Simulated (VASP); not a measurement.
Level of theory: PBEsol GGA, VASP's PBE PAW potentials (set 64) (plane waves; VASP).

VASP input:

File KPOINTS:
```
k-points along high-symmetry lines
15
Line-mode
Reciprocal
  0.000000   0.000000   0.000000 ! GAMMA
  0.000000   0.500000   0.000000 ! X

  0.000000   0.500000   0.000000 ! X
  0.500000   0.500000   0.000000 ! M

  0.500000   0.500000   0.000000 ! M
  0.000000   0.000000   0.000000 ! GAMMA

  0.000000   0.000000   0.000000 ! GAMMA
  0.500000   0.500000   0.500000 ! R

  0.500000   0.500000   0.500000 ! R
  0.000000   0.500000   0.000000 ! X

  0.500000   0.500000   0.500000 ! R
  0.500000   0.500000   0.000000 ! M
```

INCAR:
```
SYSTEM = La
PREC = Accurate
ENCUT = 400
EDIFF = 1E-7
NELM = 100
ALGO = Normal
LREAL = .FALSE.
LASPH = .TRUE.
ISMEAR = 0
SIGMA = 0.05
GGA = PS
LMAXMIX = 6
LWAVE = .FALSE.
LCHARG = .FALSE.
LORBIT = 11
ICHARG = 11
```

POSCAR:
```
La
6.4198350
  0.4999999947   0.0000000000   0.0000000000
  0.0000000000   0.4999999947   0.0000000000
  0.0000000000   0.0000000000   0.4999999947
La
1
Direct
  0.0000000000   0.0000000000   0.0000000000
```

POTCAR, in this order: La (PBE.64 set). Program: vasp_std. Read from the step before: CHGCAR.

The resulting files:

### OSZICAR
```
       N       E                     dE             d eps       ncg     rms          rms(c)
DAV:   1     0.935698111180E+02    0.93570E+02   -0.33294E+03  1620   0.130E+03
DAV:   2     0.303171928810E+00   -0.93267E+02   -0.91479E+02  2372   0.202E+02
DAV:   3    -0.584075041219E+01   -0.61439E+01   -0.58195E+01  2465   0.859E+01
DAV:   4    -0.613077143199E+01   -0.29002E+00   -0.28340E+00  2690   0.164E+01
DAV:   5    -0.615165548164E+01   -0.20884E-01   -0.20800E-01  2606   0.403E+00
DAV:   6    -0.615249931073E+01   -0.84383E-03   -0.84343E-03  2833   0.802E-01
DAV:   7    -0.615253048085E+01   -0.31170E-04   -0.31151E-04  2772   0.145E-01
DAV:   8    -0.615253194616E+01   -0.14653E-05   -0.14657E-05  2871   0.287E-02
DAV:   9    -0.615253206099E+01   -0.11483E-06   -0.11473E-06  2872   0.612E-03
DAV:  10    -0.615253206360E+01   -0.26123E-08   -0.33431E-08  2608   0.108E-03
   1 F= -.61525321E+01 E0= -.61513277E+01  d E =-.240864E-02
```

File OUTCAR:
```
 val. band max:        8.1510904526   @ k =   0.1071   0.1071   0.1071

 cond. band min:       8.1659062465   @ k =   0.5000   0.5000   0.3214



 k-point     1 :       0.0000    0.0000    0.0000
  band No.  band energies     occupation
      1     -24.3079      2.00000
      2      -6.6683      2.00000
      3      -6.6683      2.00000
      4      -6.6683      2.00000
      5       5.9551      2.00000
      6       7.4195      2.00000
      7       7.4195      2.00000
      8      10.8719      0.00000
      9      10.8726      0.00000

 k-point     2 :       0.0000    0.0357    0.0000
  band No.  band energies     occupation
      1     -24.3039      2.00000
      2      -6.7073      2.00000
      3      -6.6650      2.00000
      4      -6.6650      2.00000
      5       5.9922      2.00000
      6       7.4284      2.00000
      7       7.4683      2.00000
      8      10.8687      0.00000
      9      10.8738      0.00000

 k-point     3 :       0.0000    0.0714    0.0000
  band No.  band energies     occupation
      1     -24.2919      2.00000
      2      -6.8205      2.00000
      3      -6.6554      2.00000
      4      -6.6554      2.00000
      5       6.0954      2.00000
      6       7.4550      2.00000
      7       7.6181      2.00000
      8      10.8568      0.00000
      9      10.8789      0.00000

 k-point     4 :       0.0000    0.1071    0.0000
  band No.  band energies     occupation
      1     -24.2726      2.00000
      2      -6.9978      2.00000
      3      -6.6399      2.00000
      4      -6.6399      2.00000
      5       6.2444      2.00000
      6       7.4986      2.00000
      7       7.8753      2.00000
      8      10.8272      0.00000
      9      10.8877      0.00000

 k-point     5 :       0.0000    0.1429    0.0000
  band No.  band energies     occupation
      1     -24.2467      2.00000
      2      -7.2244      2.00000
      3      -6.6192      2.00000
      4      -6.6192      2.00000
...
```

The density is held fixed in this step, so its total energy and stress have no physical meaning. This La is a metal: the "val. band max" and "cond. band min" lines only list levels next to the Fermi level at the sampled k-points, and don't mark a gap. The Fermi level and occupations come from the k-points of the path alone, not from a uniform mesh.

The structure was generated: La was put into the simple-cubic type (Pm-3m), which need not be its known phase. It was relaxed first, which changed the volume by -21 %.
